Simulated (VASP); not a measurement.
# CaAg2Ge2 in VASP: further runs

The runs below take CaAg2Ge2 through single point, with PBE.

Program: VASP 6.6.1. These are calculated values, not measurements. Logs are shortened: lines on timing, memory, paths and dates and some standing lists are left out, and cuts for length are marked.

## Step 1: The structure

The cell holds a slab with vacuum, 5 atoms: a = 6.430 Å, b = 4.373 Å, c = 14.684 Å, α = 90.00°, β = 90.00°, γ = 69.06°.

The cell was built by a generator and needn't be a form met in nature.

## Step 2: Single point, PBE

File INCAR:

```
SYSTEM = CaAg2Ge2
PREC = Accurate
ENCUT = 520
EDIFF = 1E-6
ISMEAR = 0
SIGMA = 0.1
LREAL = .False.
LASPH = .True.
NELM = 100
ALGO = Normal
ISIF = 2
LWAVE = .False.
LCHARG = .True.
GGA = PE
LELF = .True.
LVHAR = .True.
NBANDS = 38
```

File KPOINTS:

```
Automatic mesh
0
Gamma
  3 4 1
  0 0 0
```

File POSCAR:

```
CaAg2Ge2
1.0
   -6.4301320000      0.0000000000      0.0000000000
   -1.5630880000      4.0838880000      0.0000000000
    0.0000000000      0.0000000000    -14.6844970000
Ag Ge Ca
2 2 1
Direct
    0.3056258121      0.8090163099      0.7994474717
    0.4821498053      0.2150800903      0.9585417873
    0.7637371706      0.5051629721      0.9129432898
    0.0587243377      0.5048255486      0.8565191576
    0.7566955163      0.1062147150      0.7559266075
```

Potentials or basis: VASP PAW PBE potentials, release 64 (Ag, Ge_d, Ca_sv).

Command:

```
$ cat potpaw_PBE.64/Ag/POTCAR potpaw_PBE.64/Ge_d/POTCAR potpaw_PBE.64/Ca_sv/POTCAR > POTCAR
$ mpirun -np 1 vasp_std > vasp.out
```

OUTCAR:

```text
SYSTEM = CaAg2Ge2
   PREC = Accurate
   ENCUT = 520
   EDIFF = 1E-6
   ISMEAR = 0
   LREAL = .False.
   LASPH = .True.
   NELM = 100
   ISIF = 2
   GGA = PE

 ion  position               nearest neighbor table
   1  0.306  0.809  0.799-   4 2.55   4 3.00   3 3.23   5 3.36   2 3.37   2 3.37
   2  0.482  0.215  0.959-   3 2.64   4 2.97   3 3.06   1 3.37   1 3.37
   3  0.764  0.505  0.913-   4 2.07   2 2.64   5 2.90   2 3.06   1 3.23
   4  0.059  0.505  0.857-   3 2.07   1 2.55   2 2.97   1 3.00   5 3.04
   5  0.757  0.106  0.756-   3 2.90   4 3.04   1 3.36

  LATTYP: Found a simple monoclinic cell.
 ALAT       =     4.3728006234
 B/A-ratio  =     3.3581446456
 C/A-ratio  =     1.4529463297
 COS(beta)  =    -0.3264851332

  Lattice vectors:

 A1 = (  -1.5630880000,   4.0838880000,   0.0000000000)
 A2 = (   0.0000000000,   0.0000000000, -14.6844970000)
 A3 = (  -4.8670440000,  -4.0838880000,   0.0000000000)

Analysis of symmetry for initial positions (statically):
=====================================================================
 Subroutine PRICEL returns:
 Original cell was already a primitive cell.

 Routine SETGRP: Setting up the symmetry group for a
 simple monoclinic supercell.

 Subroutine GETGRP returns: Found  1 space group operations
 (whereof  1 operations were pure point group operations)
 out of a pool of  4 trial point group operations.

The static configuration has the point symmetry C_1 .

Analysis of symmetry for dynamics (positions and initial velocities):
=====================================================================
 Subroutine PRICEL returns:
 Original cell was already a primitive cell.

 Routine SETGRP: Setting up the symmetry group for a
 simple monoclinic supercell.

 Subroutine GETGRP returns: Found  1 space group operations
 (whereof  1 operations were pure point group operations)
 out of a pool of  4 trial point group operations.

The dynamic configuration has the point symmetry C_1 .

 Subroutine INISYM returns: Found  1 space group operations
 (whereof  1 operations are pure point group operations),
 and found     1 'primitive' translations

----------------------------------------------------------------------------------------

                                     Primitive cell

  volume of cell :     385.6140

  direct lattice vectors                    reciprocal lattice vectors
    -6.430132000  0.000000000  0.000000000    -0.155517803 -0.059523672  0.000000000
    -1.563088000  4.083888000  0.000000000     0.000000000  0.244864698  0.000000000
     0.000000000  0.000000000-14.684497000     0.000000000  0.000000000 -0.068099030

  length of vectors
     6.430132000  4.372800623 14.684497000     0.166519832  0.244864698  0.068099030

  position of ions in fractional coordinates (direct lattice)
     0.305625812  0.809016310  0.799447472
     0.482149805  0.215080090  0.958541787
     0.763737171  0.505162972  0.912943290
     0.058724338  0.504825549  0.856519158
     0.756695516  0.106214715  0.755926608

  ion indices of the primitive-cell ions
   primitive index   ion index
                 1           1
                 2           2
                 3           3
                 4           4
                 5           5

----------------------------------------------------------------------------------------

 KPOINTS: Automatic mesh

Automatic generation of k-mesh.
 Grid dimensions read from file:
 generate k-points for:    3    4    1

 Generating k-lattice:

  Cartesian coordinates                     Fractional coordinates (reciprocal lattice)
    -0.051839268 -0.019841224  0.000000000     0.333333333  0.000000000  0.000000000
     0.000000000  0.061216174  0.000000000     0.000000000  0.250000000  0.000000000
     0.000000000  0.000000000 -0.068099030     0.000000000  0.000000000  1.000000000

  Length of vectors
     0.055506611  0.061216174  0.068099030

  Shift w.r.t. Gamma in fractional coordinates (k-lattice)
     0.000000000  0.000000000  0.000000000

 Subroutine IBZKPT returns following result:
 ===========================================

 Found      7 irreducible k-points:

 Following reciprocal coordinates:
            Coordinates               Weight
  0.000000  0.000000  0.000000      1.000000
  0.333333 -0.000000  0.000000      2.000000
  0.000000  0.250000  0.000000      2.000000
  0.333333  0.250000  0.000000      2.000000
 -0.333333  0.250000  0.000000      2.000000
  0.000000  0.500000  0.000000      1.000000
  0.333333  0.500000  0.000000      2.000000
   k-points           NKPTS =      7   k-points in BZ     NKDIM =      7   number of bands    NBANDS=     38
   number of dos      NEDOS =    301   number of ions     NIONS =      5
   total plane-waves  NPLWV = 193536
   dimension x,y,z NGX =    48 NGY =   36 NGZ =  112
   dimension x,y,z NGXF=    96 NGYF=   72 NGZF=  224
   ions per type =               2   2   1
   NGX,Y,Z   is equivalent  to a cutoff of  12.41, 13.69, 12.68 a.u.
   NGXF,Y,Z  is equivalent  to a cutoff of  24.82, 27.37, 25.36 a.u.
 SYSTEM =  CaAg2Ge2
   PREC   = accura    normal or accurate (medium, high low for compatibility)
   ISTART =      0    job   : 0-new  1-cont  2-samecut
   ICHARG =      2    charge: 1-file 2-atom 10-const
   ISPIN  =      1    spin polarized calculation?
   LNONCOLLINEAR =      F non collinear calculations
   LSORBIT =      F    spin-orbit coupling
   LASPH  =      T    aspherical Exc in radial PAW
   ENCUT  =  520.0 eV  38.22 Ry    6.18 a.u.  11.96  8.13 27.30*2*pi/ulx,y,z
   NELM   =    100;   NELMIN=  2; NELMDL= -5     # of ELM steps
   EDIFF  = 0.1E-05   stopping-criterion for ELM
   LREAL  =      F    real-space projection
   EDIFFG = 0.1E-04   stopping-criterion for IOM
   NSW    =      0    number of steps for IOM
   IBRION =     -1    ionic relax: 0-MD 1-quasi-New 2-CG
   NFREE  =      0    steps in history (QN), initial steepest desc. (CG)
   ISIF   =      2    stress and relaxation
   ISYM   =      2    0-nonsym 1-usesym 2-fastsym
   POTIM  = 0.5000    time-step for ionic-motion
   TEBEG  =    0.0;   TEEND  =   0.0 temperature during run
   PSTRESS=    0.0 pullay stress
   NELECT =      60.0000    total number of electrons
   NUPDOWN=      -1.0000    fix difference up-down
   EMIN   =  10.00;   EMAX   =-10.00  energy-range for DOS
   EFERMI =   0.00;   METHOD = LEGACY
   ISMEAR =     0;   SIGMA  =   0.10  broadening in eV -4-tet -1-fermi 0-gaus
   EFERMI_NEDOS =   21; number of points for ismear=-14 and -15
   IALGO  =     38    algorithm
   IMIX   =      4    mixing-type and parameters
     AMIX     =   0.40;   BMIX     =  1.00
     AMIX_MAG =   1.60;   BMIX_MAG =  1.00
  volume/ion in A,a.u.               =      77.12       520.45
  Fermi-wavevector in a.u.,A,eV,Ry     =   0.880524  1.663948 10.548893  0.775322
  Thomas-Fermi vector in A             =   2.000895
   LORBIT       =      0    0 simple, 1 ext, 2 COOP (PROOUT), +10 PAW based schemes
   GGA     = PE    functional components
   LHFCALC =     F    Hartree Fock is set to
   AEXX    =    0.0000 exact exchange contribution
   IVDW    =     0    specifies the selected vdW correction
   LEPSILON=     F    determine dielectric tensor
   LRPA    =     F    only Hartree local field effects (RPA)
 non-spin polarized calculation
 Gauss-broadening in eV      SIGMA  =   0.10
  energy-cutoff  :      520.00
  volume of cell :      385.61
 maximum number of plane-waves:     10402
   NGX = 23   NGY = 17   NGZ = 55

 number of electron      60.0000010 magnetization

 Free energy of the ion-electron system (eV)
  ---------------------------------------------------
  ext. energy  EPLUGINS =         0.00000000
  ---------------------------------------------------
  free energy    TOTEN  =       -13.64092115 eV

  energy without entropy =      -13.63737482  energy(sigma->0) =      -13.63914798

 E-fermi :  -0.6760     XC(G=0):  -4.1691

 val. band max:       -0.7893083848   @ k =   0.0000   0.0000   0.0000
 cond. band min:      -0.5462003232   @ k =   0.3333   0.5000   0.0000
 fundamental gap:      0.2431080615
 Fermi energy:        -0.6760102767

 k-point     1 :       0.0000    0.0000    0.0000
  band No.  band energies     occupation
      1     -42.9709      2.00000
      2     -25.5445      2.00000
      3     -25.2568      2.00000
      4     -25.2330      2.00000
      5     -25.0910      2.00000
      6     -25.0842      2.00000
[... 30 lines left out ...]
     37       2.1099      0.00000
     38       2.5728      0.00000

 k-point     2 :       0.3333   -0.0000    0.0000
  band No.  band energies     occupation
      1     -42.9709      2.00000
      2     -25.5445      2.00000
      3     -25.2570      2.00000
      4     -25.2329      2.00000
      5     -25.0909      2.00000
      6     -25.0843      2.00000
[... 30 lines left out ...]
     37       2.1644      0.00000
     38       2.3841      0.00000

 k-point     3 :       0.0000    0.2500    0.0000
  band No.  band energies     occupation
      1     -42.9704      2.00000
      2     -25.5444      2.00000
      3     -25.2571      2.00000
      4     -25.2328      2.00000
      5     -25.0916      2.00000
      6     -25.0831      2.00000
[... 30 lines left out ...]
     37       2.3797      0.00000
     38       2.8136      0.00000

 k-point     4 :       0.3333    0.2500    0.0000
  band No.  band energies     occupation
      1     -42.9704      2.00000
      2     -25.5444      2.00000
      3     -25.2572      2.00000
      4     -25.2327      2.00000
      5     -25.0916      2.00000
      6     -25.0831      2.00000
[... 30 lines left out ...]
     37       2.2796      0.00000
     38       2.7914      0.00000

 k-point     5 :      -0.3333    0.2500    0.0000
  band No.  band energies     occupation
      1     -42.9704      2.00000
      2     -25.5444      2.00000
      3     -25.2572      2.00000
      4     -25.2327      2.00000
      5     -25.0916      2.00000
      6     -25.0831      2.00000
[... 30 lines left out ...]
     37       2.2231      0.00000
     38       2.6962      0.00000

 k-point     6 :       0.0000    0.5000    0.0000
  band No.  band energies     occupation
      1     -42.9699      2.00000
      2     -25.5444      2.00000
      3     -25.2573      2.00000
      4     -25.2325      2.00000
      5     -25.0919      2.00000
      6     -25.0822      2.00000
[... 30 lines left out ...]
     37       2.4637      0.00000
     38       2.6236      0.00000

 k-point     7 :       0.3333    0.5000    0.0000
  band No.  band energies     occupation
      1     -42.9699      2.00000
      2     -25.5444      2.00000
      3     -25.2575      2.00000
      4     -25.2324      2.00000
      5     -25.0920      2.00000
      6     -25.0822      2.00000
[... 30 lines left out ...]
     37       2.4481      0.00000
     38       2.7237      0.00000

------------------------ aborting loop because EDIFF is reached ----------------------------------------

  FORCE on cell =-STRESS in cart. coord.  units (eV):
  Direction    XX          YY          ZZ          XY          YZ          ZX
  --------------------------------------------------------------------------------------
  -------------------------------------------------------------------------------------
  Total        4.4976481     -1.8558970     -0.5642648     -1.5826418     -0.3452684     -3.6585297
  in kB       18.6871586     -7.7110171     -2.3444487     -6.5756765     -1.4345464    -15.2007278
  external PRESSURE =       2.8772309 kB  Pullay stress =       0.0000000 kB

 VOLUME and BASIS-vectors are now :
 -----------------------------------------------------------------------------
  energy-cutoff  :      520.00
  volume of cell :      385.61
      direct lattice vectors                 reciprocal lattice vectors
    -6.430132000  0.000000000  0.000000000    -0.155517803 -0.059523672  0.000000000
    -1.563088000  4.083888000  0.000000000     0.000000000  0.244864698  0.000000000
     0.000000000  0.000000000-14.684497000     0.000000000  0.000000000 -0.068099030

 POSITION                                       TOTAL-FORCE (eV/Angst)
 -----------------------------------------------------------------------------------
     -3.22978      3.30393    -11.73948        -0.455551      0.461187     -0.281379
     -3.43648      0.87836    -14.07570        -0.002257     -0.264598      0.884736
     -5.70054      2.06303    -13.40611         4.590526      1.036758     -2.049414
     -1.16669      2.06165    -12.57755        -4.486965     -1.051637      1.870934
     -5.03168      0.43377    -11.10040         0.354246     -0.181710     -0.424877
 -----------------------------------------------------------------------------------
    total drift:                                0.001151     -0.000497     -0.001530

  FREE ENERGIE OF THE ION-ELECTRON SYSTEM (eV)
  ---------------------------------------------------
  free  energy   TOTEN  =       -13.6409211469 eV

  energy  without entropy=      -13.6373748211  energy(sigma->0) =      -13.63914798
```

Run time: 2.1 min. Hardware: 1 thread of AMD EPYC 9R45 (Zen 5), shared host; peak memory 0.45 GiB.

What came out:

* Free energy: -13.6409 eV
* Largest force: 5.133 eV/Å
* Band gap on the k mesh: 0.24 eV, indirect (least direct gap 0.43 eV)

Forces in eV/Å, atoms in the order of the input:
```
Ag  -0.456  0.461 -0.281
Ag  -0.002 -0.265  0.885
Ge   4.591  1.037 -2.049
Ge  -4.487 -1.052  1.871
Ca   0.354 -0.182 -0.425
```

Levels at points of the mesh, in eV from the valence-band top:
```tsv
k point	band 27	band 28	band 29	band 30	band 31	band 32	band 33	band 34
(0.00, 0.00, 0.00)	-3.22	-2.18	-0.37	0.00	0.47	1.00	1.23	1.99
(0.00, 0.50, 0.00)	-3.06	-2.63	-1.54	-0.04	0.38	0.89	1.65	1.97
```

## Step 3: Single point, PBE

File INCAR:

```
SYSTEM = CaAg2Ge2
ALGO     = Fast           ! electronic algorithm
EDIFF    = 1E-6           ! SCF threshold, eV
ENCUT    = 520            ! plane-wave cutoff, eV
GGA      = PE             ! functional
ISIF     = 2              ! what is computed and relaxed
ISMEAR   = 0              ! smearing method
LASPH    = .True.         ! aspherical terms in the spheres
LCHARG   = .False.        ! write CHGCAR
LREAL    = .False.        ! projectors in reciprocal space
LWAVE    = .False.        ! write WAVECAR
NBANDS   = 38             ! bands
NELM     = 100            ! most SCF steps
PREC     = Accurate       ! precision mode
SIGMA    = 0.1            ! smearing width, eV
```

File KPOINTS:

```
k-points
0
Gamma
  3 4 1
  0 0 0
```

File POSCAR:

```
CaAg2Ge2
1.0
   -6.4301320000      0.0000000000      0.0000000000
   -1.5630880000      4.0838880000      0.0000000000
    0.0000000000      0.0000000000    -14.6844970000
Ag Ge Ca
2 2 1
Direct
    0.3061762394      0.8144361452      0.7974476756
    0.4832573251      0.2070181650      0.9570271287
    0.7517329652      0.5068939207      0.9179986213
    0.0717808303      0.5029888185      0.8541076347
    0.7562153146      0.0944026869      0.7607255461
```

Potentials or basis: VASP PAW PBE potentials, release 64 (Ag, Ge_d, Ca_sv).

Command:

```
$ cat potpaw_PBE.64/Ag/POTCAR potpaw_PBE.64/Ge_d/POTCAR potpaw_PBE.64/Ca_sv/POTCAR > POTCAR
$ mpirun -np 1 vasp_std > vasp.out
```

Wall time 5 min (1 thread of AMD EPYC 9R45 (Zen 5), shared host); peak memory 0.49 GiB.

The run converged. Its results:

```
Free energy            : -14.2845 eV
Largest force          : 1.830 eV/Å
Band gap on the k mesh : 0.16 eV, indirect (least direct gap 0.32 eV)
```

Forces on the atoms (eV/Å):
```
Ag  -0.560  0.605 -0.334
Ag   0.141 -0.424  0.788
Ge   1.283  1.165 -0.587
Ge  -1.197 -1.266  0.508
Ca   0.334 -0.081 -0.374
```

Levels at points of the mesh, in eV from the valence-band top:
```
           k point  band 26  band 27  band 28  band 29  band 30  band 31  band 32  band 33  band 34  band 35
(0.00, 0.00, 0.00)    -3.65    -3.12    -2.03    -0.16     0.00     0.51     1.05     1.22     1.99     2.32
(0.00, 0.50, 0.00)    -3.40    -3.03    -2.70    -1.28    -0.21     0.33     0.85     1.70     2.05     2.65
```

## Step 4: Single point, PBE

File INCAR:

```
SYSTEM = CaAg2Ge2
PREC     = Accurate       ! precision mode
ENCUT    = 520            ! plane-wave cutoff, eV
EDIFF    = 1E-6           ! SCF threshold, eV
ISMEAR   = 0              ! smearing method
SIGMA    = 0.1            ! smearing width, eV
LREAL    = .FALSE.        ! projectors in reciprocal space
LASPH    = .TRUE.         ! aspherical terms in the spheres
NELM     = 100            ! most SCF steps
ALGO     = Normal         ! electronic algorithm
ISIF     = 2              ! what is computed and relaxed
LWAVE    = .FALSE.        ! write WAVECAR
LCHARG   = .TRUE.         ! write CHGCAR
GGA      = PE             ! functional
LELF     = .TRUE.         ! ELF
LVHAR    = .TRUE.       
NBANDS   = 38             ! bands
```

File KPOINTS:

```
regular mesh
0
G
  3 4 1
  0 0 0
```

File POSCAR:

```
CaAg2Ge2
1.0
   -6.4301320000      0.0000000000      0.0000000000
   -1.5630880000      4.0838880000      0.0000000000
    0.0000000000      0.0000000000    -14.6844970000
Ag Ge Ca
2 2 1
Direct
    0.3068655385      0.8231846711      0.7955426733
    0.4842699453      0.1971452204      0.9559719342
    0.7377797156      0.5062888600      0.9247302785
    0.0880562186      0.4951198466      0.8522301445
    0.7561449907      0.0825845371      0.7667494501
```

Command:

```
$ cat potpaw_PBE.64/Ag/POTCAR potpaw_PBE.64/Ge_d/POTCAR potpaw_PBE.64/Ca_sv/POTCAR > POTCAR
$ mpirun -np 1 vasp_std > vasp.out
```

It took 2.1 min on 1 thread of AMD EPYC 9R45 (Zen 5), shared host; peak memory 0.45 GiB.

Results (log left out):

```yaml
Free_energy: -14.5193 eV
Largest_force: 1.321 eV/Å
Band_gap_on_the_k_mesh: none (metal or under the smearing width)
```

Forces on the atoms (eV/Å):
```
Ag  -0.571  0.621 -0.344
Ag   0.367 -0.583  0.608
Ge  -0.190  1.307 -0.047
Ge   0.067 -1.311 -0.054
Ca   0.327 -0.033 -0.163
```

Levels at points of the mesh, in eV from the Fermi level:
```tsv
k point	band 26	band 27	band 28	band 29	band 30	band 31	band 32	band 33	band 34	band 35
(0.00, 0.00, 0.00)	-3.83	-3.03	-1.95	-0.32	0.14	0.51	1.00	1.19	1.94	2.35
(0.00, 0.50, 0.00)	-3.63	-3.11	-2.81	-1.10	-0.48	0.22	0.78	1.66	2.10	2.60
```

Caveat: the k mesh is coarse (spacing up to 0.38 Å⁻¹), so the values aren't converged.
